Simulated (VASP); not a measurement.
OSZICAR of a VASP run on CsI (CsCl type):

**OSZICAR**
```
       N       E                     dE             d eps       ncg     rms          rms(c)
DAV:   1     0.974699910684E+02    0.97470E+02   -0.61459E+03   480   0.109E+03
DAV:   2     0.293962053932E+01   -0.94530E+02   -0.88227E+02   688   0.164E+02
DAV:   3    -0.552488022728E+01   -0.84645E+01   -0.84378E+01   596   0.570E+01
DAV:   4    -0.565435152958E+01   -0.12947E+00   -0.12940E+00   612   0.871E+00
DAV:   5    -0.565604576445E+01   -0.16942E-02   -0.16942E-02   620   0.101E+00    0.168E+00
DAV:   6    -0.552252637566E+01    0.13352E+00   -0.17824E-01   536   0.196E+00    0.125E+00
DAV:   7    -0.549339086389E+01    0.29136E-01   -0.15213E-01   556   0.188E+00    0.589E-01
DAV:   8    -0.549721093766E+01   -0.38201E-02   -0.11020E-02   556   0.671E-01    0.845E-02
DAV:   9    -0.549773686535E+01   -0.52593E-03   -0.13638E-03   560   0.230E-01    0.868E-02
DAV:  10    -0.549782556417E+01   -0.88699E-04   -0.13287E-04   552   0.852E-02    0.135E-02
DAV:  11    -0.549781991053E+01    0.56536E-05   -0.43214E-05   592   0.300E-02    0.574E-03
DAV:  12    -0.549782102841E+01   -0.11179E-05   -0.53058E-06   564   0.156E-02    0.174E-03
DAV:  13    -0.549782117449E+01   -0.14608E-06   -0.25078E-07   588   0.311E-03    0.738E-04
DAV:  14    -0.549782119561E+01   -0.21126E-07   -0.90516E-08   404   0.172E-03
   1 F= -.54978212E+01 E0= -.54978212E+01  d E =-.550963E-12
```

**Question.** Which electronic solver shows in the log?

**Answer.** It is blocked Davidson (ALGO = Normal, or the opening steps of other solvers). The INCAR had ALGO = Normal.

**Question.** Can the final energy be trusted as converged?

**Answer.** The calculation finished and met its thresholds. It stopped with EDIFF = 1E-7, NELM = 100 (PW91 GGA, plane waves, VASP's PBE PAW potentials (set 64)).

The compound is CsI in the CsCl type structure. This cell is one point of a volume scan, at 1.03 of the reference volume.
